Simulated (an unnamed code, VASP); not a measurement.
**HfO2 in two plane-wave programs**

Wanted: the spread between two codes on one cell, functional and k mesh. The cell is taken from a series of runs on this material, whose earlier steps may have relaxed, scaled, displaced or heated it; both programs get it as it stands.

Method: plane waves, with VASP 6.6.1 beside it; PBE, in the unnamed code.

### 1. Starting point

The cell holds 3 atoms: 1 Hf and 2 O. Its edges and angles: a = 3.212 Å, b = 3.212 Å, c = 28.700 Å, α = 90.0°, β = 90.0°, γ = 120.0°. Vacuum lies along c.

### 2. The unnamed code: zone-centre phonons, PBE, pair 1

The unnamed code runs on its PAW soft_1 files.

Second derivatives magnify differences that forces hide, and they need a tight electronic threshold.

Input file input.yaml:

```yaml
crystal:
  lattice:
    - [3.2116894412, 0.0, 0.0]
    - [-1.6058447206, 2.7814046451, 0.0]
    - [0.0, 0.0, 28.7]
  atoms:
    - { symbol: Hf, position: [0.3333333333, 0.6666666667, 0.3484320557] }
    - { symbol: O, position: [0.6666666667, 0.3333333333, 0.3886225855] }
    - { symbol: O, position: [0.6666666667, 0.3333333333, 0.3082415259] }
  periodic: [true, true, false]
kpoints:
  mp_grid: { grid: [12, 12, 1] }
hamiltonian:
  xc: pbe
  pseudopotentials: { kind: paw, paw: { folder: soft_1 } }
scf:
  occupations: { method: fixed }
output:
  eigenvalues: true
phonons:
  method: dfpt
```

Started as:

```
$ dft run input.yaml --threads 4 --pin off --max-ram 16384MiB --backend cpu --events-out ev --progress --plain --runs-dir out
```

Numbers of over 12 decimals in the logs are rounded to 6 here.

Output:

```text
Warning: crystal.symmetry: narrowed to the stabiliser of the run's FFT grids — unitary ops 12 → 6. A phonons.method: dfpt run fills in the rows of the dynamical matrix that it does not solve by its symmetry operations, which is exact only for operations that map its FFT grids onto themselves: filled in by any other, the frequencies could depend on the order in which like atoms are typed, or, by more than the grids' own error, on where the crystal sits among the grids' points. Excluded: 6 operations. The run can therefore solve more perturbations, solve them on more k-points, or both, and cost more. [rest of the remark cut]
Engine: dft, aarch64-unknown-linux-gnu
Pseudopotentials: kind: paw
Pseudopotential: Hf, paw, valence charge 26, recommended cutoff 420 eV (normal), soft_1/Hf.paw
Pseudopotential: O, paw, valence charge 6, recommended cutoff 420 eV (normal), soft_1/O.paw
Functional definition: PBE
  parameter kappa = 0.804
  parameter beta = 0.066725
  exchange = pbe_x(kappa = kappa, mu = beta*pi^2/3)
  correlation = pbe_c(beta = beta)
Crystal: 3 atoms, lattice volume = 256.377 Å³
Basis set: ecut = 420 eV, 5099 PW (Γ), exchange–correlation on 48×48×384 points (8 copies of the dense FFT grid, shifted against one another)
Bands: 23, of which v1, the nominal top of the filled ones, is band 19 counted from 1 (18 counted from 0)
Symmetry: 12 space group operations
k-points: 43 of 144 (irreducible under 2 space group operations, time reversal used)
Non-local potential: Hf, projectors of the file, l = 0: 3, l = 1: 2, l = 2: 2, l = 3: 3
Non-local potential: O, projectors of the file, l = 0: 2, l = 1: 2, l = 2: 1
PAW form: soft (Blöchl's): semilocal exchange-correlation on the pseudo side does not see the compensation charge
PAW one-centre angular grid: Hf, 590 points (default); XC on 64 Gauss nodes
PAW one-centre angular grid: O, 110 points (default); XC on 64 Gauss nodes
Initial density: superposition of atomic densities (neutral atoms: chi_scale 0, normalization atom)
Initial wavefunctions: pseudopotential atomic-orbital guess
Functional: x = pbe(κ = 0.804, μ = 0.219515), c = pbe(β = 0.066725)
SCF iter   1: F=—  HF=-16864.405024 eV  |F-HF|=—  |Δ(HF+E_count)|=         —  Δρ=7.43e-2  dr2=1.69e1  ethr=3.10e-3  ⟨swp⟩=6.7  Hψ=5066  notcnv=0  defer=78
preconditioner: auto → Resta (q_TF=auto, 1.985 Å⁻¹)  ε∞=1.6  [insulator: Δε(μ)=5.400 eV  Ē_g=17.500 eV  n_scr=18 (ndim 8)  ℏωp=13.9 eV  f_vac=0.807  ε∞_Penn≈1.6  vacuum switching on, ρ_ref=2.2e-2 e/Å³]
SCF iter   2: F=—  HF=-16861.614786 eV  |F-HF|=—  |Δ(HF+E_count)|=    2.79e0  Δρ=6.11e-2  dr2=7.36e0  ethr=3.10e-3  ⟨swp⟩=5.2  Hψ=3685  notcnv=0  defer=72
SCF iter   3: F=—  HF=-16860.172493 eV  |F-HF|=—  |Δ(HF+E_count)|=    1.44e0  Δρ=1.24e-2  dr2=3.79e-1  ethr=3.10e-3  ⟨swp⟩=4.3  Hψ=2816  notcnv=0  defer=79
SCF iter   4: F=—  HF=-16860.147368 eV  |F-HF|=—  |Δ(HF+E_count)|=   2.51e-2  Δρ=6.28e-3  dr2=1.54e-1  ethr=9.98e-4  ⟨swp⟩=4.2  Hψ=2826  notcnv=0  defer=85
SCF iter   5: F=—  HF=-16860.107375 eV  |F-HF|=—  |Δ(HF+E_count)|=   4.00e-2  Δρ=2.81e-3  dr2=3.57e-2  ethr=4.04e-4  ⟨swp⟩=3.2  Hψ=2119  notcnv=0  defer=86
SCF iter   6: F=—  HF=-16860.098588 eV  |F-HF|=—  |Δ(HF+E_count)|=   8.79e-3  Δρ=6.26e-4  dr2=1.67e-3  ethr=9.39e-5  ⟨swp⟩=3.3  Hψ=1860  notcnv=0  defer=86
SCF iter   7: F=—  HF=-16860.098404 eV  |F-HF|=—  |Δ(HF+E_count)|=   1.84e-4  Δρ=1.85e-4  dr2=4.84e-5  ethr=4.38e-6  ⟨swp⟩=3.7  Hψ=2488  notcnv=0  defer=86
SCF iter   8: F=—  HF=-16860.098507 eV  |F-HF|=—  |Δ(HF+E_count)|=   1.03e-4  Δρ=2.89e-4  dr2=3.82e-4  ethr=1.27e-7  ⟨swp⟩=3.7  Hψ=2789  notcnv=0  defer=86
SCF iter   9: F=—  HF=-16860.098413 eV  |F-HF|=—  |Δ(HF+E_count)|=   9.41e-5  Δρ=5.11e-5  dr2=9.73e-6  ethr=1.27e-7  ⟨swp⟩=2.9  Hψ=2126  notcnv=0  defer=84
SCF iter  10: F=—  HF=-16860.098408 eV  |F-HF|=—  |Δ(HF+E_count)|=   4.31e-6  Δρ=7.41e-6  dr2=1.40e-7  ethr=2.56e-8  ⟨swp⟩=3.7  Hψ=2246  notcnv=0  defer=82
SCF iter  11: F=—  HF=-16860.098405 eV  |F-HF|=—  |Δ(HF+E_count)|=   3.63e-6  Δρ=9.32e-7  dr2=1.70e-9  ethr=3.67e-10  ⟨swp⟩=3.9  Hψ=2654  notcnv=0  defer=80
SCF iter  12: F=—  HF=-16860.098405 eV  |F-HF|=—  |Δ(HF+E_count)|=  8.00e-11  Δρ=2.62e-7  dr2=1.40e-10  ethr=4.46e-12  ⟨swp⟩=3.8  Hψ=2572  notcnv=0  defer=79
SCF iter  13: F=-16860.098405 eV  HF=-16860.098405 eV  |F-HF|=2.91e-11  |Δ(HF+E_count)|=  5.09e-11  Δρ=3.38e-8  dr2=1.84e-12  ethr=1.00e-12  ⟨swp⟩=18.7  Hψ=9998  notcnv=0
SCF 1 converged in 13 iterations: F = -16860.098405 eV  dr2 = 1.84e-12
  greatest PAW one-centre occupation: 0.999 electrons in one spin orbital (limit 2), on the Hf atom at site 0 (counted from 0), in its partial waves of l = 0
DFPT response loops at Γ: preconditioner auto → none (the input reference at scf.mixing.eps_inf says where Resta's filter doesn't serve); β = 0.50; Broyden in place of MSR1
SCF converged after 13 iterations
Free energy (F): -16860.098405 eV
Harris-Foulkes:  -16860.098405 eV  (|F-HF|=2.91e-11)
Internal energy: -16860.098405 eV  (E = F + TS)
E sigma→0 (E₀):  -16860.098405 eV
Fermi energy:    -7.858922 eV
--- Per-component energies (eV) ---
  E_band       = -859.881595
  E_kinetic    = 736.863425
  E_local      = -98786.472464  (includes V_loc(G=0)·N_el)
  E_nonlocal   = 166.464600
  E_hartree    = 48801.725792
  E_xc         = -407.747544
  E_vxc        = -434.834295  (∫ρ·V_xc dr)
  E_paw        = -8022.527448  (= ΣΔE_a)
  E_vpaw       = -145.356040  (= ΣTr[D̂ρ^β])
  E_aug_tail   = 0.001640  (compensation charges beyond the density's cutoff)
  E_ewald      = 40651.593594
  E_smearing   = -0.000000  (= −TS)
  E_closure    = -0.000000  (closes the sum)
  Σ components = -16860.098405   (vs F -16860.098405, Δ=0.00e0)
--- Band table (eV; the first three rows and the last of 43) ---
  k-point 0: bands = [... 15 lower, -11.1193, -9.7411, -9.7411, -8.0219, -4.6881, -3.1035, -2.1189, -2.1189]
  k-point 1: bands = [... 15 lower, -11.0276, -9.8221, -9.8218, -7.9782, -4.4679, -3.3221, -2.0944, -2.0138]
  k-point 2: bands = [... 15 lower, -10.7758, -10.0319, -10.0235, -7.9055, -4.6604, -2.8356, -2.3168, -2.0085]
  k-point 42: bands = [... 15 lower, -10.9523, -10.1154, -9.7198, -7.9424, -6.0243, -2.7960, -1.6243, -0.6346]
--- Phonons (Γ-DFPT): 6 representative perturbations + reference, on 43 of 144 k-points (Σ response iterations 27) ---
  ASR residual: 7.442e-5 → 0.000e0 eV/Å²; symmetrization residual: 6.263e-6 eV/Å²
  The last average, over the group as it would stand without the narrowing to the FFT grids, took up to 1.001e-6 eV/Å² of the zone centre's force constants
  ASR residual per site (eV/Å²): 1.70e-5 6.17e-6 7.44e-5
  Γ frequencies (cm⁻¹): -257.52 -257.52 0.00 0.00 0.00 317.76 317.76 500.00 677.23
  non-analytic LO–TO correction: not included (Born effective charges unavailable; polar crystals: no LO–TO splitting at Γ)
```

It took 49 s on 4 threads of Arm Neoverse V2, shared host; peak memory 1.2 GiB.

[end of part 1 of 3]

[Lines on the potential files, build, host, timing and source positions are cut from VASP's logs without a mark.]

[Logs are printed without paths, hosts, clocks, repeated set-up lines and the standing remarks that a program may print on its own settings, such as how far it seeks lower states.]

[Hosts, paths, dates, database ids (printed as entryN), source tags and the programs' standing remarks are cut or masked in the printed files.]

[VASP runs that did not converge can be left out without a line of their own.]
